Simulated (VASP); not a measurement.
OSZICAR of a VASP run on a 9-atom supercell of Au (3×3×1 primitive cells, space group Fm-3m) at Γ alone:

File OSZICAR:
```
       N       E                     dE             d eps       ncg     rms          rms(c)
DAV:   1     0.460349739659E+03    0.46035E+03   -0.37001E+04   126   0.101E+03
DAV:   2    -0.356313241676E+02   -0.49598E+03   -0.48040E+03   132   0.271E+02
DAV:   3    -0.470009385673E+02   -0.11370E+02   -0.10667E+02   121   0.382E+01
DAV:   4    -0.471110179265E+02   -0.11008E+00   -0.10978E+00   140   0.406E+00
DAV:   5    -0.471125017357E+02   -0.14838E-02   -0.14838E-02   126   0.472E-01    0.189E+01
DAV:   6    -0.428294325351E+02    0.42831E+01   -0.11321E+01   118   0.163E+01    0.134E+01
DAV:   7    -0.424540687904E+02    0.37536E+00   -0.14559E+00   118   0.527E+00    0.893E+00
DAV:   8    -0.424259658058E+02    0.28103E-01   -0.16543E-01   118   0.846E-01    0.213E+00
DAV:   9    -0.424151167838E+02    0.10849E-01   -0.28048E-02   124   0.539E-01    0.565E-01
DAV:  10    -0.424137227222E+02    0.13941E-02   -0.51417E-03   134   0.323E-01    0.884E-02
DAV:  11    -0.424137699357E+02   -0.47213E-04   -0.89846E-05   118   0.363E-02    0.496E-02
DAV:  12    -0.424137894304E+02   -0.19495E-04   -0.15967E-05   118   0.181E-02    0.895E-03
DAV:  13    -0.424137884067E+02    0.10237E-05   -0.19093E-06    68   0.688E-03    0.288E-03
DAV:  14    -0.424137886171E+02   -0.21035E-06   -0.13387E-07    59   0.167E-03
   1 F= -.42413789E+02 E0= -.42249080E+02  d E =-.329418E+00
```

Q: Which electronic solver shows in the log?

A: It is blocked Davidson (ALGO = Normal, or the opening steps of other solvers). The INCAR had ALGO = Normal.

Q: Can the final energy be trusted as converged?

A: Only in the self-consistency cycle, not in k-points. It stopped with EDIFF = 1E-6, NELM = 100 (PBE GGA, plane waves, VASP's PBE PAW potentials (set 64)).

The structure comes from a computed database's Au entry; how it stands against other phases isn't given here. The cell was not relaxed at this level. Γ alone is far too coarse for a metal in a cell this thin (k-spacing up to 2.57 per Å, 2π included), so the energy isn't that of bulk Au. The run is one of a series of settings (here the 3×3×1 supercell at Γ alone against the primitive cell on an 18×18×18 mesh), some of them coarse on purpose.
